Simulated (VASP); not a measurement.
These are PBE GGA, VASP's PBE PAW potentials (set 64) (plane waves; VASP) values and carry that method's errors.

The input files of a VASP run:

**KPOINTS**
```
Automatic mesh
0
Gamma
7 7 7
0 0 0
```

**INCAR**
```
! general
SYSTEM  =  Li2S
PREC    =  Accurate
ENCUT   =  620   ! plane-wave cut-off (eV)
LREAL   =  F   ! projection in real space or not
LASPH   =  T   ! aspherical one-centre terms

! electronic loop
EDIFF   =  1E-6   ! SCF stop (eV)
NELM    =  100
ALGO    =  Normal   ! blocked Davidson

! smearing
ISMEAR  =  0
SIGMA   =  0.05   ! width (eV)

! functional
GGA     =  PE   ! PBE

! ions
IBRION  =  2   ! conjugate gradients
NSW     =  40
ISIF    =  3   ! ions, shape and volume
EDIFFG  =  -0.02   ! ionic stop

! output
LWAVE   =  F
LCHARG  =  F
```

**POSCAR**
```
Li2S
1
    0.0000000000     2.8518914628     2.8518914628
    2.8518914628     0.0000000000     2.8518914628
    2.8518914628     2.8518914628    -0.0000000000
Li S
2 1
Direct
  0.2500000000   0.2500000000   0.2500000000
  0.7500000000   0.7500000000   0.7500000000
  1.0000000000   0.0000000000   1.0000000000
```

POTCAR, in this order: Li_sv S (PBE.64 set). Program: vasp_std.

Output

### OUTCAR
```
 ion  position               nearest neighbor table
   1  0.250  0.250  0.250-   3 2.47   3 2.47   3 2.47   3 2.47
   2  0.750  0.750  0.750-   3 2.47   3 2.47   3 2.47   3 2.47
   3  0.000  0.000  0.000-   1 2.47   2 2.47   2 2.47   2 2.47   2 2.47   1 2.47   1 2.47   1 2.47
  LATTYP: Found a face centered cubic cell.
 ALAT       =     5.7037829256
 Subroutine PRICEL returns:
 Original cell was already a primitive cell.
 Subroutine GETGRP returns: Found 48 space group operations
The static configuration has the point symmetry O_h .
The dynamic configuration has the point symmetry O_h .
 Subroutine INISYM returns: Found 48 space group operations
 Subroutine IBZKPT returns following result:
 Found     20 irreducible k-points:

 Following reciprocal coordinates:
            Coordinates               Weight
  0.000000  0.000000  0.000000      1.000000
  0.142857  0.000000  0.000000      8.000000
  0.285714  0.000000  0.000000      8.000000
  0.428571  0.000000  0.000000      8.000000
  0.142857  0.142857  0.000000      6.000000
  0.285714  0.142857  0.000000     24.000000
  0.428571  0.142857  0.000000     24.000000
 -0.428571  0.142857  0.000000     24.000000
...
```

### OSZICAR
```
       N       E                     dE             d eps       ncg     rms          rms(c)
DAV:   1     0.458800409977E+02    0.45880E+02   -0.63659E+03   400   0.134E+03
DAV:   2    -0.590905479881E+01   -0.51789E+02   -0.48876E+02   510   0.216E+02
DAV:   3    -0.119484945428E+02   -0.60394E+01   -0.60234E+01   666   0.614E+01
DAV:   4    -0.122931586348E+02   -0.34466E+00   -0.34411E+00   636   0.152E+01
DAV:   5    -0.122996446586E+02   -0.64860E-02   -0.64856E-02   584   0.204E+00    0.386E+00
DAV:   6    -0.119990181340E+02    0.30063E+00   -0.67730E-01   428   0.374E+00    0.295E+00
DAV:   7    -0.119847935557E+02    0.14225E-01   -0.20161E-01   566   0.221E+00    0.178E+00
DAV:   8    -0.119957942761E+02   -0.11001E-01   -0.33253E-02   516   0.130E+00    0.555E-01
DAV:   9    -0.119950446163E+02    0.74966E-03   -0.25982E-03   528   0.286E-01    0.205E-01
DAV:  10    -0.119956988438E+02   -0.65423E-03   -0.14322E-03   434   0.233E-01    0.117E-01
DAV:  11    -0.119956841002E+02    0.14744E-04   -0.78282E-05   578   0.621E-02    0.311E-02
DAV:  12    -0.119956889973E+02   -0.48971E-05   -0.11706E-05   444   0.229E-02    0.494E-03
DAV:  13    -0.119956887588E+02    0.23853E-06   -0.84248E-07   440   0.673E-03
   1 F= -.11995689E+02 E0= -.11995689E+02  d E =-.119957E+02
```

OUTCAR:
```
------------------------ aborting loop because EDIFF is reached ----------------------------------------
  FORCE on cell =-STRESS in cart. coord.  units (eV):
  Direction    XX          YY          ZZ          XY          YZ          ZX
  --------------------------------------------------------------------------------------
  Total       -0.0278937     -0.0278937     -0.0278937     -0.0000000      0.0000000     -0.0000000
  in kB       -0.9633592     -0.9633592     -0.9633592     -0.0000000      0.0000000     -0.0000000
  external PRESSURE =      -0.9633592 kB  Pullay stress =       0.0000000 kB
  volume of cell :       46.39
      direct lattice vectors                 reciprocal lattice vectors
     0.000000000  2.851891463  2.851891463    -0.175322240  0.175322240  0.175322240
     2.851891463  0.000000000  2.851891463     0.175322240 -0.175322240  0.175322240
     2.851891463  2.851891463  0.000000000     0.175322240  0.175322240 -0.175322240
 POSITION                                       TOTAL-FORCE (eV/Angst)
 -----------------------------------------------------------------------------------
      1.42595      1.42595      1.42595         0.000000      0.000000     -0.000000
      4.27784      4.27784      4.27784        -0.000000     -0.000000      0.000000
      0.00000      0.00000      0.00000        -0.000000     -0.000000      0.000000
 -----------------------------------------------------------------------------------
    total drift:                                0.000000      0.000000      0.000000
  FREE ENERGIE OF THE ION-ELECTRON SYSTEM (eV)
  ---------------------------------------------------
  free  energy   TOTEN  =       -11.9956887588 eV

  energy  without entropy=      -11.9956887588  energy(sigma->0) =      -11.99568876

 reached required accuracy - stopping structural energy minimisation
```
(Selected blocks of OUTCAR.)

File OUTCAR:
```
 val. band max:        1.4452061789   @ k =   0.0000   0.0000   0.0000

 cond. band min:       4.9830525707   @ k =   0.4286   0.4286   0.0000


 Fermi energy:         1.7566656846

 k-point     1 :       0.0000    0.0000    0.0000
  band No.  band energies     occupation
      1     -42.7373      2.00000
      2     -42.6954      2.00000
      3      -9.5696      2.00000
      4       1.4452      2.00000
      5       1.4452      2.00000
      6       1.4452      2.00000
      7       5.7048      0.00000
      8       7.6733      0.00000
      9       7.6733      0.00000
     10       7.6733      0.00000

 k-point     2 :       0.1429    0.0000    0.0000
  band No.  band energies     occupation
      1     -42.7350      2.00000
      2     -42.6972      2.00000
      3      -9.4969      2.00000
      4       0.7041      2.00000
      5       1.3340      2.00000
      6       1.3340      2.00000
      7       6.2343      0.00000
      8       7.9669      0.00000
      9       7.9669      0.00000
     10       8.1223      0.00000

 k-point     3 :       0.2857    0.0000    0.0000
  band No.  band energies     occupation
      1     -42.7290      2.00000
      2     -42.7027      2.00000
      3      -9.3209      2.00000
      4      -0.5208      2.00000
      5       1.1143      2.00000
      6       1.1143      2.00000
      7       6.9758      0.00000
      8       8.2411      0.00000
      9       8.2411      0.00000
     10       9.0983      0.00000

 k-point     4 :       0.4286    0.0000    0.0000
  band No.  band energies     occupation
      1     -42.7202      2.00000
      2     -42.7108      2.00000
      3      -9.1641      2.00000
      4      -1.3099      2.00000
      5       0.9613      2.00000
      6       0.9613      2.00000
      7       7.4690      0.00000
      8       8.0607      0.00000
      9       8.0607      0.00000
     10       9.7569      0.00000

 k-point     5 :       0.1429    0.1429    0.0000
...
```

The compound is Li2S in the antifluorite structure. It was relaxed first.
